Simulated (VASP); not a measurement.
A convergence study with VASP on GaP (zinc blende): one setting is varied, all else stays as given below, so the limit is that of these other settings.

```
GaP
1.0
    0.00000     2.72500     2.72500
    2.72500     0.00000     2.72500
    2.72500     2.72500     0.00000
Ga P
1 1
Direct
  0.00000   0.00000   0.00000
  0.25000   0.25000   0.25000
```

Method: LDA (Ceperley-Alder, Perdew-Zunger), VASP's LDA PAW potentials (set 64) (plane waves; VASP). The tightest run used: 600 eV cut-off, 7×7×7 Γ-centred mesh, Gaussian smearing of 0.010 eV, potentials Ga_d P.

**Question.** The settings run are ENCUT = 200; ENCUT = 300; ENCUT = 400; ENCUT = 500; ENCUT = 600. From which on does the highest Γ mode stay within 1 cm⁻¹ of the tightest run?

**Answer.** From ENCUT = 300 on: it is off by 0.2 there and by no more than 1 in any finer run, while ENCUT = 200 is off by 3.9.
```csv
setting,mean ε∞,highest Γ mode (cm⁻¹),plane waves,difference judged (cm⁻¹)
ENCUT = 200,12.68,347.0,271,3.9
ENCUT = 300,12.65,350.7,531,0.2
ENCUT = 400,12.66,351.1,748,0.2
ENCUT = 500,12.66,351.1,1040,0.2
ENCUT = 600,12.66,350.9,1363,0.0
```

Left out are rungs that failed or repeat a setting and relaxations that didn't move; long series are thinned to 24 rows.

The compound is GaP in the zinc blende structure. The cell was not relaxed at this level. The Γ modes are without LO–TO splitting, so the highest one is the transverse optical mode; the longitudinal one lies higher. The Γ-centred mesh is too coarse for ε∞, which comes out too high at every cut-off.
